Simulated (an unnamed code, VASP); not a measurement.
# Cross-check of Al2O3 (amorphous alumina) between VASP and the unnamed code, part 2 of 4

One calculation is typed for both programs; each brings its own data sets. How far apart do they land? The structure shown is the start of the unnamed-code relaxation below; VASP solves that cell, so the two are compared at the walk's first step.

VASP 6.6.1 and the unnamed code.

So far: Starting point; the unnamed code: relaxation, PBE.

## Step 3: VASP: single point, PBE, start cell, pair 1

Level of this step: PBE; plane waves and PAW (Al, O) (VASP).

The same cell, functional and mesh now go to VASP, with its own data sets.

Lines of VASP's logs that name or quote its potential files are left out.

INCAR

```
SYSTEM = Al2O3
PREC = Accurate
ENCUT = 520
EDIFF = 1E-06
NELM = 120
ISMEAR = 0
SIGMA = 0.01
LREAL = .FALSE.
ALGO = Normal
GGA = PE
NBANDS = 80
LORBIT = 11
LWAVE = .FALSE.
LCHARG = .FALSE.
ISIF = 2
LASPH = .TRUE.
GGA_COMPAT = .FALSE.
EFERMI = MIDGAP
```

POSCAR

```
Al2O3
1.0
    6.5230000000      0.0000000000      0.0000000000
    0.0000000000      6.5230000000      0.0000000000
    0.0000000000      0.0000000000      6.5230000000
Al O
10 15
Direct
    0.0458071440      0.9808983597      0.7728345853
    0.4422504982      0.0384638970      0.5369921815
    0.6750268281      0.7177525678      0.1102560172
    0.8265828606      0.7233021616      0.5151770658
    0.6948643262      0.3526751495      0.7535949716
    0.1560631611      0.7281158976      0.1452859114
    0.4213552047      0.4742296489      0.3990188564
    0.1641575962      0.2101027135      0.1684194389
    0.1128161889      0.4690326537      0.7643415606
    0.6896060095      0.1884868925      0.1694772344
    0.9546834279      0.7010577955      0.7648474628
    0.6703204047      0.4572282692      0.0044151464
    0.6835351832      0.9469722520      0.5076345240
    0.6820174766      0.9784148398      0.0313352752
    0.4393070673      0.2361030201      0.2836578262
    0.6642649088      0.5191323011      0.5315192396
    0.2097961061      0.4903725280      0.5257550207
    0.1679595278      0.9732331749      0.0146251725
    0.1990035260      0.9713935306      0.5592058869
    0.9316572129      0.2274413613      0.2709029588
    0.4354284838      0.7054729419      0.2382339414
    0.9197301855      0.7277632991      0.2639276407
    0.9477081098      0.2521539169      0.7590219224
    0.4793959834      0.2301241760      0.7197915070
    0.1908630998      0.4669323931      0.0341867239
```

KPOINTS

```
Automatic mesh
0
Gamma
1 1 1
0 0 0
```

The projector-augmented-wave data sets are Al and O (PBE family, release 64).

Launch:

```sh
mpirun -np 8 vasp_gam
```

Numbers of over 12 decimals in the logs are rounded to 6 here.

What it wrote:

```text
[banner, memory and clock lines left out]
running    8 mpi-ranks, on    1 nodes
 distrk:  each k-point on    8 cores,    1 groups
 distr:  one band on    1 cores,    8 groups

 POSCAR found type information on POSCAR AlO
 POSCAR found :  2 types and      25 ions
|                                                                             |
|           W    W    AA    RRRRR   N    N  II  N    N   GGGG   !!!           |
|           W    W   A  A   R    R  NN   N  II  NN   N  G    G  !!!           |
|           W    W  A    A  R    R  N N  N  II  N N  N  G       !!!           |
|           W WW W  AAAAAA  RRRRR   N  N N  II  N  N N  G  GGG   !            |
|           WW  WW  A    A  R   R   N   NN  II  N   NN  G    G                |
|           W    W  A    A  R    R  N    N  II  N    N   GGGG   !!!           |
|                                                                             |
|     For optimal performance we recommend to set                             |
|       NCORE = 2 up to number-of-cores-per-socket                            |
|     NCORE specifies how many cores store one orbital (NPAR=cpu/NCORE).      |
|     This setting can greatly improve the performance of VASP for DFT.       |
|     The default, NCORE=1 might be grossly inefficient on modern             |
|     multi-core architectures or massively parallel machines. Do your        |
|     Unfortunately you need to use the default for GW and RPA                |
|     calculations (for HF NCORE is supported but not extensively tested      |
|     yet).                                                                   |
|                                                                             |

|                                                                             |
|               ----> ADVICE to this user running VASP <----                  |
|                                                                             |
|     You have a (more or less) 'large supercell' and for larger cells it     |
|     might be more efficient to use real-space projection operators.         |
|     Therefore, try LREAL= Auto in the INCAR file.                           |
|     Mind: For very accurate calculation, you might also keep the            |
|     reciprocal projection scheme (i.e. LREAL=.FALSE.).                      |
|                                                                             |

 LDA part: xc-table for (Slater+PW92), standard interpolation
 POSCAR, INCAR and KPOINTS ok, starting setup
 FFT: planning ... GRIDC
 FFT: planning ... GRID_SOFT
 FFT: planning ... GRID
 WAVECAR not read
 entering main loop
       N       E                     dE             d eps       ncg     rms          rms(c)
DAV:   1     0.100150164500E+04    0.10015E+04   -0.71113E+04   160   0.148E+03
DAV:   2    -0.124641641766E+03   -0.11261E+04   -0.10895E+04   208   0.350E+02
DAV:   3    -0.205511680041E+03   -0.80870E+02   -0.80314E+02   184   0.100E+02
DAV:   4    -0.206754983727E+03   -0.12433E+01   -0.12405E+01   192   0.136E+01
DAV:   5    -0.206770987297E+03   -0.16004E-01   -0.16000E-01   192   0.156E+00    0.320E+01
DAV:   6    -0.177132753597E+03    0.29638E+02   -0.11787E+02   184   0.375E+01    0.113E+01
DAV:   7    -0.176977201177E+03    0.15555E+00   -0.38228E+00   176   0.703E+00    0.622E+00
DAV:   8    -0.176841120062E+03    0.13608E+00   -0.57670E-01   200   0.357E+00    0.176E+00
DAV:   9    -0.176843829516E+03   -0.27095E-02   -0.10637E-01   184   0.174E+00    0.559E-01
DAV:  10    -0.176854851354E+03   -0.11022E-01   -0.50298E-02   176   0.947E-01    0.400E-01
DAV:  11    -0.176855357381E+03   -0.50603E-03   -0.60186E-03   184   0.402E-01    0.168E-01
DAV:  12    -0.176856387351E+03   -0.10300E-02   -0.21296E-03   176   0.188E-01    0.510E-02
DAV:  13    -0.176856549812E+03   -0.16246E-03   -0.29130E-04   184   0.665E-02    0.243E-02
DAV:  14    -0.176856583767E+03   -0.33955E-04   -0.10662E-04   184   0.473E-02    0.128E-02
DAV:  15    -0.176856596991E+03   -0.13223E-04   -0.20933E-05   176   0.219E-02    0.951E-03
DAV:  16    -0.176856598817E+03   -0.18266E-05   -0.14221E-05   184   0.168E-02    0.439E-03
DAV:  17    -0.176856599653E+03   -0.83582E-06   -0.37085E-06   160   0.100E-02
   1 F= -.17685660E+03 E0= -.17685660E+03  d E =0.000000E+00
```

Hardware: 8 MPI ranks of AMD EPYC 9R45 (Zen 5), shared host.

OUTCAR, selected parts (step 3):

```text
ion  position               nearest neighbor table
   1  0.046  0.981  0.773-  19 1.72  18 1.77  23 1.88  11 1.92   4 2.77   6 3.02   2 3.03   8 3.08
                             9 3.21   5 3.34
   2  0.442  0.038  0.537-  19 1.65  13 1.69  24 1.74  15 2.10   7 2.98   5 2.99   1 3.03  10 3.05
                             8 3.21   4 3.25
   3  0.675  0.718  0.110-  21 1.77  14 1.78  12 1.83  22 1.89   4 2.82   7 2.97  10 3.10   6 3.15
                             5 3.33
   4  0.827  0.723  0.515-  16 1.70  13 1.73  22 1.75  11 1.84   1 2.77   3 2.82   9 2.98   5 3.00
                             7 3.19   6 3.23   2 3.25
   5  0.695  0.353  0.754-  24 1.63  23 1.78  12 1.78  16 1.82   9 2.83  10 2.92   2 2.99   4 3.00
                             7 3.03   3 3.33   1 3.34
   6  0.156  0.728  0.145-  22 1.72  18 1.81  25 1.87  21 1.93   7 2.91   9 3.02   1 3.02   3 3.15
                             8 3.15   4 3.23
   7  0.421  0.474  0.399-  17 1.61  15 1.73  16 1.83  21 1.84  24 2.66   8 2.84   6 2.91  10 2.96
                             3 2.97   2 2.98   5 3.03   9 3.12   4 3.19
   8  0.164  0.210  0.168-  20 1.66  18 1.84  25 1.90  15 1.95   7 2.84   1 3.08  10 3.10   6 3.15
                             9 3.15   2 3.21
   9  0.113  0.469  0.764-  17 1.69  23 1.78  11 1.83  25 1.83   5 2.83   4 2.98   6 3.02   7 3.12
                             8 3.15   1 3.21
  10  0.690  0.188  0.169-  14 1.64  20 1.73  15 1.82  12 2.06   5 2.92   7 2.96   2 3.05   3 3.10
                             8 3.10
  11  0.955  0.701  0.765-   9 1.83   4 1.84   1 1.92
  12  0.670  0.457  0.004-   5 1.78   3 1.83  10 2.06
  13  0.684  0.947  0.508-   2 1.69   4 1.73
  14  0.682  0.978  0.031-  10 1.64   3 1.78
  15  0.439  0.236  0.284-   7 1.73  10 1.82   8 1.95   2 2.10
  16  0.664  0.519  0.532-   4 1.70   5 1.82   7 1.83
  17  0.210  0.490  0.526-   7 1.61   9 1.69
  18  0.168  0.973  0.015-   1 1.77   6 1.81   8 1.84
  19  0.199  0.971  0.559-   2 1.65   1 1.72
  20  0.932  0.227  0.271-   8 1.66  10 1.73
  21  0.435  0.705  0.238-   3 1.77   7 1.84   6 1.93
  22  0.920  0.728  0.264-   6 1.72   4 1.75   3 1.89
  23  0.948  0.252  0.759-   5 1.78   9 1.78   1 1.88
  24  0.479  0.230  0.720-   5 1.63   2 1.74   7 2.66
  25  0.191  0.467  0.034-   9 1.83   6 1.87   8 1.90

  LATTYP: Found a simple cubic cell.
 ALAT       =     6.5230000000

 Subroutine GETGRP returns: Found  1 space group operations
 (whereof  1 operations were pure point group operations)

The static configuration has the point symmetry C_1 .

 Found      1 irreducible k-points:

   k-points           NKPTS =      1   k-points in BZ     NKDIM =      1   number of bands    NBANDS=     80

   dimension x,y,z NGX =    50 NGY =   50 NGZ =   50
   dimension x,y,z NGXF=   100 NGYF=  100 NGZF=  100

   ENCUT  =  520.0 eV  38.22 Ry    6.18 a.u.  12.13 12.13 12.13*2*pi/ulx,y,z

   NELECT =     120.0000    total number of electrons

 k-points in reciprocal lattice and weights: Automatic mesh
   0.00000000  0.00000000  0.00000000       1.000

 average (electrostatic) potential at core
       1 -75.1486       2 -73.7781       3 -74.6861       4 -74.3150       5 -73.7749
       6 -75.4896       7 -74.3451       8 -75.0898       9 -74.5888      10 -74.0785
      11 -70.7703      12 -69.5487      13 -68.9884      14 -68.6590      15 -71.6830
      16 -70.2680      17 -69.1793      18 -70.7850      19 -69.2294      20 -68.2057
      21 -70.1951      22 -70.2575      23 -70.1788      24 -68.5099      25 -70.1894

 E-fermi :   5.5890

 k-point     1 :       0.0000    0.0000    0.0000
  band No.  band energies     occupation
    ...
     56       3.2530      2.00000
     57       3.5247      2.00000
     58       3.7343      2.00000
     59       3.9310      2.00000
     60       4.1670      2.00000
     61       7.0110      0.00000
     62       9.5262      0.00000
     63       9.8169      0.00000
     64      10.1058      0.00000
     65      10.3031      0.00000
    ...

  Total       16.3971604      3.6161314     13.2209388      7.1922579      6.6032842     -5.2369209
  in kB       94.6535905     20.8743353     76.3186611     41.5177393     38.1178535    -30.2304394
  external PRESSURE =      63.9488623 kB  Pullay stress =       0.0000000 kB

  energy-cutoff  :      520.00
  volume of cell :      277.55
      direct lattice vectors                 reciprocal lattice vectors
     6.523000000  0.000000000  0.000000000     0.153303695  0.000000000  0.000000000
     0.000000000  6.523000000  0.000000000     0.000000000  0.153303695  0.000000000
     0.000000000  0.000000000  6.523000000     0.000000000  0.000000000  0.153303695

 POSITION                                       TOTAL-FORCE (eV/Angst)
 -----------------------------------------------------------------------------------
      0.29880      6.39840      5.04120        -0.812848      0.897670     -0.257910
      2.88480      0.25090      3.50280         1.353409      1.259656      0.808403
      4.40320      4.68190      0.71920         0.716931      0.676099     -0.839813
      5.39180      4.71810      3.36050         0.445086      1.173528      0.017493
      4.53260      2.30050      4.91570         0.855868      0.879250      0.425825
      1.01800      4.74950      0.94770         1.879917     -0.845099      0.243839
      2.74850      3.09340      2.60280         3.068726      2.344064      0.679401
      1.07080      1.37050      1.09860         0.324955      0.722085     -0.867336
      0.73590      3.05950      4.98580         0.437238     -0.611141      0.908802
      4.49830      1.22950      1.10550         1.667036      2.075341      0.298039
      6.22740      4.57300      4.98910         0.101119      1.234946     -0.270117
      4.37250      2.98250      0.02880         0.337104      0.120210      0.717215
      4.45870      6.17710      3.31130         0.464048     -0.614802      0.027361
      4.44880      6.38220      0.20440        -0.066644     -2.788768     -1.544789
      2.86560      1.54010      1.85030        -1.086651     -2.022997     -0.021590
      4.33300      3.38630      3.46710        -0.704328     -0.983206      0.162471
      1.36850      3.19870      3.42950        -1.994372      0.680946      0.557834
      1.09560      6.34840      0.09540         0.196617     -0.050554      0.679393
      1.29810      6.33640      3.64770        -1.238012     -1.026499     -0.472570
      6.07720      1.48360      1.76710        -0.930759      0.065952      0.211569
      2.84030      4.60180      1.55400        -1.669391     -0.374762      0.345677
      5.99940      4.74720      1.72160        -0.600234     -0.675930     -0.619772
      6.18190      1.64480      4.95110         0.212343     -0.998973      0.349303
      3.12710      1.50110      4.69520        -2.456508     -1.349549     -0.694294
      1.24500      3.04580      0.22300        -0.500650      0.212534     -0.844432
 -----------------------------------------------------------------------------------
    total drift:                                0.000569     -0.000206      0.000504

  FREE ENERGIE OF THE ION-ELECTRON SYSTEM (eV)
  ---------------------------------------------------
  free  energy   TOTEN  =      -176.8565996531 eV

  energy  without entropy=     -176.8565996531  energy(sigma->0) =     -176.85659965

 total charge
# of ion       s       p       d       tot
------------------------------------------
    1        0.317   0.406   0.000   0.722
    2        0.357   0.478   0.000   0.835
    3        0.320   0.407   0.000   0.726
    4        0.351   0.469   0.000   0.820
    5        0.359   0.481   0.000   0.840
    6        0.317   0.392   0.000   0.709
    7        0.363   0.491   0.000   0.855
    8        0.324   0.405   0.000   0.729
    9        0.337   0.443   0.000   0.780
   10        0.340   0.446   0.000   0.785
   11        1.544   3.600   0.000   5.144
   12        1.537   3.599   0.000   5.136
   13        1.548   3.619   0.000   5.167
   14        1.544   3.627   0.000   5.171
   15        1.544   3.663   0.000   5.207
   16        1.547   3.681   0.000   5.227
   17        1.554   3.678   0.000   5.233
   18        1.538   3.649   0.000   5.187
   19        1.548   3.639   0.000   5.187
   20        1.547   3.622   0.000   5.168
   21        1.544   3.616   0.000   5.160
   22        1.543   3.676   0.000   5.219
   23        1.538   3.652   0.000   5.190
   24        1.556   3.644   0.000   5.199
   25        1.538   3.603   0.000   5.141
--------------------------------------------------
tot         26.552  58.986   0.000  85.538
```

The run ends at a pressure of 6.39 GPa, with forces up to 3.9 eV/Å.

## Step 4: Differences

Known differences besides the potentials themselves: fixed occupations in the unnamed code, narrow Gaussian smearing in VASP; the cutoff is 420 eV in the unnamed code and 520 eV in VASP. Total energies have different zeros and are not compared.

Forces on 9 of the 25 atoms, those with the largest forces and the largest differences (eV/Å; atoms numbered as in POSCAR):

```
atom         unnamed x, y, z            VASP x, y, z
 Al5     0.795, 0.848, 0.418     0.856, 0.879, 0.426
 Al6    1.858, -0.854, 0.241    1.880, -0.845, 0.244
 Al7     3.006, 2.330, 0.706     3.069, 2.344, 0.679
 Al8    0.256, 0.731, -0.853    0.325, 0.722, -0.867
Al10     1.695, 2.025, 0.272     1.667, 2.075, 0.298
 O14  -0.070, -2.742, -1.512  -0.067, -2.789, -1.545
 O15  -1.092, -2.009, -0.009  -1.087, -2.023, -0.022
 O17    -1.948, 0.671, 0.531    -1.994, 0.681, 0.558
 O24  -2.392, -1.329, -0.688  -2.457, -1.350, -0.694
```

The forces differ by 23 meV/Å r.m.s., which is 2.2 % of the r.m.s. force of 1.056 eV/Å (both taken over all components).

[end of part 2 of 4]

[Lines on the potential files, build, host, timing and source positions are cut from VASP's logs without a mark.]

[Logs are printed without paths, hosts, clocks, repeated set-up lines and the standing remarks that a program may print on its own settings, such as how far it seeks lower states.]

[Hosts, paths, dates, database ids (printed as entryN), source tags and the programs' standing remarks are cut or masked in the printed files.]

[VASP runs that did not converge can be left out without a line of their own.]
